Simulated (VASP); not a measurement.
A VASP calculation is set up with these files.

### KPOINTS
```
Automatic mesh
0
Gamma
13 13 13
0 0 0
```

INCAR:
```
SYSTEM = Cu
PREC = Accurate
ENCUT = 400
EDIFF = 1E-6
NELM = 40
ALGO = Normal
LREAL = .FALSE.
LASPH = .TRUE.
ISMEAR = 1
SIGMA = 0.1
GGA = PE
LMAXMIX = 4
LWAVE = .FALSE.
LCHARG = .FALSE.
ISIF = 2
```

POSCAR:
```
Cu
1
    0.0000000000     1.8411000000     1.8411000000
    1.8411000000     0.0000000000     1.8411000000
    1.8411000000     1.8411000000     0.0000000000
Cu
2
Direct
  0.0000000000   0.0000000000   0.0000000000
  0.0000000000   0.0000000000   0.0000000000
```

POTCAR, in this order: Cu (PBE.64 set). Program: vasp_std.

Output of the run:

**standard output**
```
 POSCAR found type information on POSCAR Cu
 POSCAR found :  1 types and       2 ions
 Reading from existing POTCAR
 Reading from existing POTCAR
 LDA part: xc-table for (Slater+PW92), standard interpolation

 -----------------------------------------------------------------------------
|                                                                             |
|           W    W    AA    RRRRR   N    N  II  N    N   GGGG   !!!           |
|           W    W   A  A   R    R  NN   N  II  NN   N  G    G  !!!           |
|           W    W  A    A  R    R  N N  N  II  N N  N  G       !!!           |
|           W WW W  AAAAAA  RRRRR   N  N N  II  N  N N  G  GGG   !            |
|           WW  WW  A    A  R   R   N   NN  II  N   NN  G    G                |
|           W    W  A    A  R    R  N    N  II  N    N   GGGG   !!!           |
|                                                                             |
|     The distance between some ions is very small. Please check the          |
|     nearest-neighbor list in the OUTCAR file.                               |
|     I HOPE YOU KNOW WHAT YOU ARE DOING!                                     |
|                                                                             |
 -----------------------------------------------------------------------------

 -----------------------------------------------------------------------------
|                                                                             |
|     EEEEEEE  RRRRRR   RRRRRR   OOOOOOO  RRRRRR      ###     ###     ###     |
|     E        R     R  R     R  O     O  R     R     ###     ###     ###     |
|     E        R     R  R     R  O     O  R     R     ###     ###     ###     |
|     EEEEE    RRRRRR   RRRRRR   O     O  RRRRRR       #       #       #      |
|     E        R   R    R   R    O     O  R   R                               |
|     E        R    R   R    R   O     O  R    R      ###     ###     ###     |
|     EEEEEEE  R     R  R     R  OOOOOOO  R     R     ###     ###     ###     |
|                                                                             |
|     VERY BAD NEWS! internal error in subroutine LATTYP: Cellvolume is       |
|     zero ! -3                                                               |
|                                                                             |
|       ---->  I REFUSE TO CONTINUE WITH THIS SICK JOB ... BYE!!! <----       |
|                                                                             |
 -----------------------------------------------------------------------------
```

**Question.** From input and log, find the fault in this run and mend it.

**Answer.** The cause: one atom is typed twice, on or next to the same site. VASP stops with an error: VERY BAD NEWS! internal error in subroutine LATTYP: Cellvolume is zero ! -3 ----> I REFUSE TO CONTINUE WITH THIS SICK JOB ... BYE!!! <---- To mend it, correct POSCAR.
**POSCAR**
```
Cu
1
    0.0000000000     1.8411000000     1.8411000000
    1.8411000000     0.0000000000     1.8411000000
    1.8411000000     1.8411000000     0.0000000000
Cu
1
Direct
  0.0000000000   0.0000000000   0.0000000000
```
The mended run (PBE GGA, plane waves, VASP's PBE PAW potentials (set 64)) converges, and its OSZICAR ends with
```
   1 F= -.37217343E+01 E0= -.37217209E+01  d E =-.401480E-04
```

The compound is Cu in the fcc structure. The cell was not relaxed at this level.
